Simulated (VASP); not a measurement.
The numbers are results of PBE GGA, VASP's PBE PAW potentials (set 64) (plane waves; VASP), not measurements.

The input files of a VASP run:

### INCAR
```
! general
SYSTEM =GaN, (111) planes slid
PREC   =Normal
ENCUT  =450   ! plane-wave cut-off (eV)
LREAL  =Auto   ! projection in real space or not
LASPH  =.True.   ! aspherical one-centre terms
SYMPREC=1E-4

! electronic loop
EDIFF  =1E-5   ! SCF stop (eV)
NELM   =100   ! most electronic steps
NELMIN =4
ALGO   =Normal
LMAXMIX=4   ! l cut-off of mixed one-centre charges

! smearing
ISMEAR =0
SIGMA  =0.05   ! width (eV)

! functional
GGA    =PE

! ions
IBRION =2
NSW    =40   ! most ionic steps
ISIF   =2
EDIFFG =-0.03   ! ionic stop

! output
LWAVE  =.True.
LCHARG =.False.
```

KPOINTS:
```
Automatic mesh
0
Gamma
6 6 1
0 0 0
```

**POSCAR**
```
GaN, (111) planes slid
1.0
  3.1961230000   0.0000000000   0.0000000000
 -1.5980610000   2.7679230000   0.0000000000
  0.0000000000   0.0000000000  15.6577390000
Ga N
6 6
Direct
  0.0000000000   0.0000000000   0.0001000000
  0.6666670000   0.3333330000   0.1667670000
  0.3333330000   0.6666670000   0.3334330000
  0.0000000000   0.0000000000   0.5001000000
  0.6666670000   0.3333330000   0.6667670000
  0.3333330000   0.6666670000   0.8334330000
  0.0000000000   0.0000000000   0.1251000000
  0.6666670000   0.3333330000   0.2917670000
  0.3333330000   0.6666670000   0.4584330000
  0.0000000000   0.0000000000   0.6251000000
  0.6666670000   0.3333330000   0.7917670000
  0.3333330000   0.6666670000   0.9584330000
```

POTCAR, in this order: Ga N (PBE.64 set). Program: vasp_std.

Output

OSZICAR:
```
       N       E                     dE             d eps       ncg     rms          rms(c)
DAV:   1     0.224458745274E+03    0.22446E+03   -0.21049E+04   434   0.125E+03
DAV:   2    -0.653257997943E+02   -0.28978E+03   -0.27687E+03   570   0.260E+02
DAV:   3    -0.848362839276E+02   -0.19510E+02   -0.19314E+02   532   0.740E+01
DAV:   4    -0.852303869516E+02   -0.39410E+00   -0.39173E+00   580   0.107E+01
DAV:   5    -0.852392004225E+02   -0.88135E-02   -0.88098E-02   557   0.143E+00    0.227E+01
DAV:   6    -0.729923539807E+02    0.12247E+02   -0.57252E+01   511   0.330E+01    0.935E+00
DAV:   7    -0.729435161666E+02    0.48838E-01   -0.26621E+00   518   0.778E+00    0.528E+00
DAV:   8    -0.727952813194E+02    0.14823E+00   -0.14785E-01   532   0.241E+00    0.128E+00
DAV:   9    -0.727834952510E+02    0.11786E-01   -0.18699E-02   550   0.805E-01    0.251E-01
DAV:  10    -0.727850246484E+02   -0.15294E-02   -0.76505E-03   580   0.384E-01    0.129E-01
DAV:  11    -0.727847299647E+02    0.29468E-03   -0.21051E-03   532   0.204E-01    0.233E-02
DAV:  12    -0.727847349256E+02   -0.49608E-05   -0.81561E-05   504   0.519E-02
   1 F= -.72784735E+02 E0= -.72784735E+02  d E =-.727847E+02
```

File OUTCAR:
```
------------------------ aborting loop because EDIFF is reached ----------------------------------------
  FORCE on cell =-STRESS in cart. coord.  units (eV):
  Direction    XX          YY          ZZ          XY          YZ          ZX
  --------------------------------------------------------------------------------------
  Total        7.2020839      7.2020802      7.2665889      0.0000013      0.0000000      0.0000000
  in kB       83.3033028     83.3032600     84.0494035      0.0000150      0.0000000      0.0000000
  external PRESSURE =      83.5519888 kB  Pullay stress =       0.0000000 kB
  volume of cell :      138.52
      direct lattice vectors                 reciprocal lattice vectors
     3.196123000  0.000000000  0.000000000     0.312879073  0.180640807  0.000000000
    -1.598061000  2.767923000  0.000000000     0.000000000  0.361281726  0.000000000
     0.000000000  0.000000000 15.657739000     0.000000000  0.000000000  0.063866181
  FREE ENERGIE OF THE ION-ELECTRON SYSTEM (eV)
  ---------------------------------------------------
  free  energy   TOTEN  =       -72.7847349256 eV

  energy  without entropy=      -72.7847349256  energy(sigma->0) =      -72.78473493

 reached required accuracy - stopping structural energy minimisation
```
(Selected blocks of OUTCAR.)

At this cut-off the stress carries a Pulay error, which pulls relaxed volumes low.

The cell is a supercell, built from GaN (zinc blende, a metastable form; wurtzite is the usual one). Despite the title, no planes are slid here: this is the perfect stacking, the zero-slip start of a series of slips along <112>.
